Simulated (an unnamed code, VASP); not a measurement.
**W20CO (CO/W(100)) in two plane-wave programs**

Aim: how closely do two programs agree when they are given the same cell, functional and k mesh? The cell is taken from a series of runs on this material, whose earlier steps may have relaxed, scaled, displaced or heated it; both programs get it as it stands.

Main program and level: unnamed code; plane waves, with VASP 6.6.1 beside it; LDA.

**1. Set-up**

The cell holds 22 atoms: 20 W, 1 C and 1 O. Cell: a = 6.320 Å, b = 6.320 Å, c = 26.152 Å, α = 90.0°, β = 90.0°, γ = 90.0°. Vacuum lies along c.

**2. The unnamed code: single point, LDA**

The unnamed code runs on its default PAW (the set named soft_2) files.

With cell and atoms fixed, the geometry can't cause a difference; cores, projectors, grids and the points listed under the comparison can.

File input.yaml:

```yaml
crystal:
  lattice:
    - [6.32, 0.0, 0.0]
    - [0.0, 6.32, 0.0]
    - [0.0, 0.0, 26.1517419168]
  atoms:
    - { symbol: W, position: [0.0, 0.0, 0.3441453357] }
    - { symbol: W, position: [0.25, 0.25, 0.4045619612] }
    - { symbol: W, position: [-0.0030962378, -0.0030962378, 0.4644411226] }
    - { symbol: W, position: [0.25, 0.25, 0.5216271485] }
    - { symbol: W, position: [0.0180161575, 0.0180161575, 0.5823765] }
    - { symbol: W, position: [0.0, 0.5, 0.3441453357] }
    - { symbol: W, position: [0.25, 0.75, 0.4045619612] }
    - { symbol: W, position: [-0.0030962378, 0.5030962378, 0.4644411226] }
    - { symbol: W, position: [0.25, 0.75, 0.527278881] }
    - { symbol: W, position: [0.0180161575, 0.4819838425, 0.5823765] }
    - { symbol: W, position: [0.5, 0.0, 0.3441453357] }
    - { symbol: W, position: [0.75, 0.25, 0.4045619612] }
    - { symbol: W, position: [0.5030962378, -0.0030962378, 0.4644411226] }
    - { symbol: W, position: [0.75, 0.25, 0.527278881] }
    - { symbol: W, position: [0.4819838425, 0.0180161575, 0.5823765] }
    - { symbol: W, position: [0.5, 0.5, 0.3441453357] }
    - { symbol: W, position: [0.75, 0.75, 0.4045619612] }
    - { symbol: W, position: [0.5030962378, 0.5030962378, 0.4644411226] }
    - { symbol: W, position: [0.75, 0.75, 0.5279836131] }
    - { symbol: W, position: [0.4819838425, 0.4819838425, 0.5823765] }
    - { symbol: C, position: [0.25, 0.25, 0.6161274699] }
    - { symbol: O, position: [0.25, 0.25, 0.6646014555] }
kpoints:
  mp_grid: { grid: [5, 5, 1] }
hamiltonian:
  xc: lda
scf:
  occupations: { method: fermi_dirac, width: 0.1 }
  convergence: { dr2_threshold: 1.0e-08 }
efield:
  axis: 3
  dipole_correction: true
  ramp_position: 0.97
  ramp_width: 0.06
output:
  write_potential: true
  write_density: true
  volumetric_format: npy
```

On the command line:

```bash
$ dft run input.yaml --threads 4 --pin off --max-ram 12288MiB --backend cpu --events-out ev --progress --plain --runs-dir out
```

Numbers of over 12 decimals in the logs are rounded to 6 here.

The program printed:

```text
Engine: dft, aarch64-unknown-linux-gnu
Pseudopotentials: kind: paw
Pseudopotential: W, paw, valence charge 14, recommended cutoff 420 eV (normal), W.paw
Pseudopotential: C, paw, valence charge 4, recommended cutoff 420 eV (normal), C.paw
Pseudopotential: O, paw, valence charge 6, recommended cutoff 420 eV (normal), O.paw
Functional definition: SPW92
  exchange = slater_x
  correlation = pw_c
Crystal: 22 atoms, lattice volume = 1044.563 Å³
Basis set: ecut = 420 eV, 20459 PW (Γ)
Bands: 174, of which v1, the nominal top of the filled ones, is band 145 counted from 1 (144 counted from 0)
Symmetry: 8 space group operations
Space group: P4mm (ITA 99), of the structure as read, at distance tolerance 1.0e-4 Å
k-points: 6 of 25
Non-local potential: W, projectors of the file, l = 0: 3, l = 1: 2, l = 2: 2, l = 3: 1
Non-local potential: C, projectors of the file, l = 0: 2, l = 1: 2, l = 2: 1
Non-local potential: O, projectors of the file, l = 0: 2, l = 1: 2, l = 2: 1
PAW form: soft (Blöchl's): semilocal exchange-correlation on the pseudo side does not see the compensation charge
PAW frozen core: W, regenerated for the run's functional, and the local potential with it (the file was generated under x = pbe(κ = 0.804, μ = 0.219515), c = pbe(β = 0.066725))
PAW frozen core: C, regenerated for the run's functional, and the local potential with it (the file was generated under x = pbe(κ = 0.804, μ = 0.219515), c = pbe(β = 0.066725))
PAW frozen core: O, regenerated for the run's functional, and the local potential with it (the file was generated under x = pbe(κ = 0.804, μ = 0.219515), c = pbe(β = 0.066725))
PAW one-centre angular grid: W, 590 points (default); XC on 64 Gauss nodes
PAW one-centre angular grid: C, 110 points (default); XC on 64 Gauss nodes
PAW one-centre angular grid: O, 110 points (default); XC on 64 Gauss nodes
Initial density: superposition of atomic densities (neutral atoms: chi_scale 0, normalization atom), corrected by the library's trained network
Initial wavefunctions: pseudopotential atomic-orbital guess
Functional: x = slater, c = lda
SCF iter   1: F=—  HF=-203372.998116 eV  |F-HF|=—  |Δ(HF+E_count)|=         —  Δρ=1.25e-2  dr2=2.12e1  ethr=1.77e-3  p=-0.284 e·Å  D=-4.92e-2 V/Å  ΔV_dip=1.29 eV  dr2_dipole=7.87e0  V_vac-E_F(+/−)=5.89/4.60 eV  ⟨swp⟩=10.3  Hψ=5533  notcnv=0
efield: sawtooth ramp at fractional position 0.9700 (set: `efield.ramp_position`, or a place that a band, a saddle search or an elastic batch's reference lends), width 0.0600; the density the first Hamiltonian is built on has a dipole p = -0.284 e·Å; the dipole correction subtracts the counter field D = -4.92e-2 V/Å, which shifts the + side's vacuum level by +1.29 eV against the − side's; the planar-averaged density in the ramp window peaks in size at 1.0e-5 e/Å³
preconditioner: auto → LDOS  [metal: Δε(μ)=0.049 eV  Ē_g=4.820 eV  σ=0.100 eV  W_gap=0.12  n_scr=174 (ndim 8)  ℏωp=13.1 eV  f_vac=0.602  D(μ)=19.97/eV (n_scr^D=110)  β→1.0]
SCF iter   2: F=—  HF=-203372.526868 eV  |F-HF|=—  |Δ(HF+E_count)|=   4.71e-1  Δρ=6.52e-3  dr2=1.30e0  ethr=1.77e-3  p=-0.188 e·Å  D=-3.25e-2 V/Å  ΔV_dip=0.85 eV  dr2_dipole=9.46e-2  V_vac-E_F(+/−)=5.42/4.57 eV  ⟨swp⟩=3.5  Hψ=1866  notcnv=0
SCF iter   3: F=—  HF=-203372.423976 eV  |F-HF|=—  |Δ(HF+E_count)|=   1.03e-1  Δρ=2.98e-3  dr2=3.00e-1  ethr=4.47e-4  p=-0.200 e·Å  D=-3.47e-2 V/Å  ΔV_dip=0.91 eV  dr2_dipole=2.18e-2  V_vac-E_F(+/−)=5.48/4.57 eV  ⟨swp⟩=3.0  Hψ=1592  notcnv=0
SCF iter   4: F=—  HF=-203372.392678 eV  |F-HF|=—  |Δ(HF+E_count)|=   3.13e-2  Δρ=4.67e-4  dr2=9.19e-3  ethr=1.04e-4  p=-0.194 e·Å  D=-3.37e-2 V/Å  ΔV_dip=0.88 eV  dr2_dipole=1.44e-3  V_vac-E_F(+/−)=5.44/4.56 eV  ⟨swp⟩=2.0  Hψ=1306  notcnv=0
SCF iter   5: F=—  HF=-203372.392937 eV  |F-HF|=—  |Δ(HF+E_count)|=   2.59e-4  Δρ=1.30e-4  dr2=3.73e-4  ethr=3.17e-6  p=-0.192 e·Å  D=-3.33e-2 V/Å  ΔV_dip=0.87 eV  dr2_dipole=7.76e-6  V_vac-E_F(+/−)=5.42/4.54 eV  ⟨swp⟩=3.0  Hψ=1555  notcnv=0
SCF iter   6: F=—  HF=-203372.393039 eV  |F-HF|=—  |Δ(HF+E_count)|=   1.02e-4  Δρ=4.30e-5  dr2=4.20e-5  ethr=1.29e-7  p=-0.192 e·Å  D=-3.33e-2 V/Å  ΔV_dip=0.87 eV  dr2_dipole=5.58e-7  V_vac-E_F(+/−)=5.41/4.54 eV  ⟨swp⟩=3.2  Hψ=1929  notcnv=0
SCF iter   7: F=—  HF=-203372.393029 eV  |F-HF|=—  |Δ(HF+E_count)|=   1.05e-5  Δρ=1.45e-5  dr2=5.64e-6  ethr=1.45e-8  p=-0.192 e·Å  D=-3.33e-2 V/Å  ΔV_dip=0.87 eV  dr2_dipole=5.35e-9  V_vac-E_F(+/−)=5.41/4.54 eV  ⟨swp⟩=2.5  Hψ=1595  notcnv=0
SCF iter   8: F=—  HF=-203372.392558 eV  |F-HF|=—  |Δ(HF+E_count)|=   4.70e-4  Δρ=5.64e-6  dr2=8.54e-7  ethr=1.94e-9  p=-0.192 e·Å  D=-3.33e-2 V/Å  ΔV_dip=0.87 eV  dr2_dipole=9.57e-9  V_vac-E_F(+/−)=5.41/4.53 eV  ⟨swp⟩=3.0  Hψ=1906  notcnv=0
[...]
SCF converged after 11 iterations
Free energy (F): -203372.392560 eV
Harris-Foulkes:  -203372.392560 eV  (|F-HF|=6.69e-10)
Internal energy: -203371.694831 eV  (E = F + TS)
E sigma→0 (E₀):  -203372.043695 eV
Entropy (-TS):   -0.697729 eV (-31.715 meV/atom)
Fermi energy:    3.548109 eV
Dipole field:    D = -0.033312 V/Å  (p = -0.192297 e·Å, saw-weighted, corrected)
Work function:   Φ+ = 5.4046 eV   Φ− = 4.5335 eV
Levels:          The Fermi level and band energies are counted from a zero that moves with the ramp; work functions are not
--- Per-component energies (eV) ---
  E_band       = -6945.392567
  E_kinetic    = 9232.119717
  E_local      = -404995.573133  (includes V_loc(G=0)·N_el)
  E_nonlocal   = 223.931070
  E_hartree    = 198071.131728
  E_xc         = -5390.669087
  E_vxc        = -4892.541634  (∫ρ·V_xc dr)
  E_paw        = -166432.489759  (= ΣΔE_a)
  E_vpaw       = -2648.140923  (= ΣTr[D̂ρ^β])
  E_aug_tail   = 0.001188  (compensation charges beyond the density's cutoff)
  E_efield     = 0.003203  (sawtooth field / dipole correction)
  E_vefield    = -7.433438  (∫n·V_field dr)
  E_ewald      = 165914.027430
  E_core_change = 5.822813  (= ΣΔE_core)
  E_smearing   = -0.697729  (= −TS)
  E_closure    = -0.000000  (closes the sum)
  Σ components = -203372.392560   (vs F -203372.392560, Δ=0.00e0)
--- Band table (eV; the first three rows and the last of 6) ---
  k-point 0: bands = [... 141 lower, 3.3241, 3.3609, 3.6035, 3.6035, 3.6601, 3.7048, 3.7293, 4.2064, ... 25 higher]
  k-point 1: bands = [... 141 lower, 3.3998, 3.4410, 3.4675, 3.5896, 3.7469, 3.7520, 4.1081, 4.1470, ... 25 higher]
  k-point 2: bands = [... 141 lower, 3.0826, 3.2259, 3.5294, 3.6652, 3.7203, 3.9032, 3.9986, 4.0408, ... 25 higher]
  k-point 5: bands = [... 141 lower, 3.2222, 3.2519, 3.3049, 3.3318, 3.3555, 3.5025, 3.5731, 3.6034, ... 25 higher]
```

Run time: 64 s. Hardware: 4 threads of Arm Neoverse V1, shared host; peak memory 3.6 GiB.

Reading the cycles: dr2 is the Hartree energy of the density residual (eV), the measure of convergence; HF is the Harris–Foulkes estimate of the energy, which meets the free energy F at convergence.

[end of part 1 of 2]

[Lines on the potential files, build, host, timing and source positions are cut from VASP's logs without a mark.]

[Logs are printed without paths, hosts, clocks, repeated set-up lines and the standing remarks that a program may print on its own settings, such as how far it seeks lower states.]

[Hosts, paths, dates, database ids (printed as entryN), source tags and the programs' standing remarks are cut or masked in the printed files.]

[VASP runs that did not converge can be left out without a line of their own.]
